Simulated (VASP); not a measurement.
These are PBE GGA, VASP's PBE PAW potentials (set 64) (plane waves; VASP) values and carry that method's errors.

VASP input:

**POSCAR**
```
BaF2
1.0
  0.0000000000   3.1000000000   3.1000000000
  3.1000000000   0.0000000000   3.1000000000
  3.1000000000   3.1000000000   0.0000000000
Ba F
1 2
direct
 -0.0031370000  -0.0027150000   0.0116140000
  0.2412790000   0.2567810000   0.2488780000
  0.7618580000   0.7459340000   0.7395080000
```

File KPOINTS:
```
Automatic
0
Gamma
  6 6 6
0 0 0
```

### INCAR
```
# general
SYSTEM   =  BaF2
PREC     =  Accurate
ENCUT    =  400   # plane-wave cut-off (eV)
LREAL    =  .FALSE.   # projection in real space or not
LASPH    =  .TRUE.

# electronic loop
EDIFF    =  1E-6   # SCF stop (eV)
NELM     =  100   # most electronic steps
ALGO     =  Normal   # blocked Davidson
LMAXMIX  =  4

# smearing
ISMEAR   =  -1
SIGMA    =  0.01   # width (eV)

# functional
GGA      =  PE   # PBE

# ions
ISIF     =  2   # forces and stress, cell fixed

# output
LWAVE    =  .FALSE.
LCHARG   =  .FALSE.
```

POTCAR, in this order: Ba_sv F (PBE.64 set). Program: vasp_std.

What VASP printed:

### OSZICAR
```
       N       E                     dE             d eps       ncg     rms          rms(c)
DAV:   1     0.135953644334E+03    0.13595E+03   -0.11521E+04  3584   0.113E+03
DAV:   2    -0.135585311894E+02   -0.14951E+03   -0.14577E+03  4600   0.267E+02
DAV:   3    -0.187488497735E+02   -0.51903E+01   -0.51854E+01  4888   0.581E+01
DAV:   4    -0.188195519911E+02   -0.70702E-01   -0.70691E-01  4504   0.584E+00
DAV:   5    -0.188220786922E+02   -0.25267E-02   -0.25267E-02  5080   0.765E-01    0.834E+00
DAV:   6    -0.171130516264E+02    0.17090E+01   -0.88746E+00  3584   0.236E+01    0.436E+00
DAV:   7    -0.171052219560E+02    0.78297E-02   -0.34197E-01  4744   0.513E+00    0.225E+00
DAV:   8    -0.171184997843E+02   -0.13278E-01   -0.55217E-02  4048   0.274E+00    0.272E-01
DAV:   9    -0.171263351588E+02   -0.78354E-02   -0.15004E-02  4424   0.847E-01    0.149E-01
DAV:  10    -0.171287435916E+02   -0.24084E-02   -0.38697E-03  3624   0.443E-01    0.433E-02
DAV:  11    -0.171287351479E+02    0.84437E-05   -0.40423E-04  4928   0.156E-01    0.205E-02
DAV:  12    -0.171287520696E+02   -0.16922E-04   -0.86792E-05  3600   0.698E-02    0.251E-03
DAV:  13    -0.171287524449E+02   -0.37532E-06   -0.13640E-06  3976   0.932E-03
   1 F= -.17128752E+02 E0= -.17128752E+02  d E =-.183244E-10
```

### OUTCAR
```
------------------------ aborting loop because EDIFF is reached ----------------------------------------
  FORCE on cell =-STRESS in cart. coord.  units (eV):
  Direction    XX          YY          ZZ          XY          YZ          ZX
  --------------------------------------------------------------------------------------
  Total       -1.3041355     -1.3072560     -1.3035466      0.1201624     -0.2202351      0.0873305
  in kB      -35.0685845    -35.1524940    -35.0527467      3.2312009     -5.9221848      2.3483417
  external PRESSURE =     -35.0912751 kB  Pullay stress =       0.0000000 kB
  volume of cell :       59.58
      direct lattice vectors                 reciprocal lattice vectors
     0.000000000  3.100000000  3.100000000    -0.161290323  0.161290323  0.161290323
     3.100000000  0.000000000  3.100000000     0.161290323 -0.161290323  0.161290323
     3.100000000  3.100000000  0.000000000     0.161290323  0.161290323 -0.161290323
 POSITION                                       TOTAL-FORCE (eV/Angst)
 -----------------------------------------------------------------------------------
      3.12759      3.12628      6.18186        -0.166063     -0.178439      0.116921
      1.56754      1.51949      1.54399        -0.057745      0.149879      0.013836
      4.60487      4.65423      4.67416         0.223808      0.028560     -0.130758
 -----------------------------------------------------------------------------------
    total drift:                                0.000380      0.000233     -0.000194
  FREE ENERGIE OF THE ION-ELECTRON SYSTEM (eV)
  ---------------------------------------------------
  free  energy   TOTEN  =       -17.1287524449 eV

  energy  without entropy=      -17.1287524449  energy(sigma->0) =      -17.12875244
```
(Selected blocks of OUTCAR.)

OUTCAR:
```
 val. band max:       -2.1042267022   @ k =  -0.3333  -0.1667  -0.1667

 cond. band min:       4.6800866596   @ k =   0.0000   0.0000   0.0000


 Fermi energy:        -1.8896273164

 k-point     1 :       0.0000    0.0000    0.0000
  band No.  band energies     occupation
      1     -25.1739      2.00000
      2     -21.0223      2.00000
      3     -20.9607      2.00000
      4     -10.0173      2.00000
      5     -10.0094      2.00000
      6      -9.9982      2.00000
      7      -3.6113      2.00000
      8      -3.5975      2.00000
      9      -3.5508      2.00000
     10      -2.2185      2.00000
     11      -2.1537      2.00000
     12      -2.1317      2.00000
     13       4.6801      0.00000
     14       7.1153      0.00000
     15       7.1178      0.00000
     16       9.2023      0.00000

 k-point     2 :       0.1667    0.0000    0.0000
  band No.  band energies     occupation
      1     -25.1259      2.00000
      2     -21.0508      2.00000
      3     -21.0188      2.00000
      4     -10.0774      2.00000
      5     -10.0513      2.00000
      6     -10.0337      2.00000
      7      -3.5120      2.00000
      8      -3.5028      2.00000
      9      -3.2736      2.00000
     10      -2.3902      2.00000
     11      -2.1867      2.00000
     12      -2.1655      2.00000
     13       5.2984      0.00000
     14       7.0980      0.00000
     15       7.1152      0.00000
     16       8.9016      0.00000

 k-point     3 :       0.0000    0.1667    0.0000
  band No.  band energies     occupation
      1     -25.1221      2.00000
      2     -21.0532      2.00000
      3     -21.0263      2.00000
      4     -10.0782      2.00000
      5     -10.0408      2.00000
      6     -10.0282      2.00000
      7      -3.4877      2.00000
      8      -3.4461      2.00000
      9      -3.3060      2.00000
     10      -2.3452      2.00000
     11      -2.2502      2.00000
     12      -2.1905      2.00000
     13       5.2637      0.00000
...
```

At this cut-off the stress carries a Pulay error, which pulls relaxed volumes low. Unless said otherwise, spin-orbit coupling is left out, though it shifts the bands of the heavy elements here.

The structure is a typed BaF2 crystal (Fm-3m). The cell was not relaxed at this level, atoms are displaced from their ideal sites.
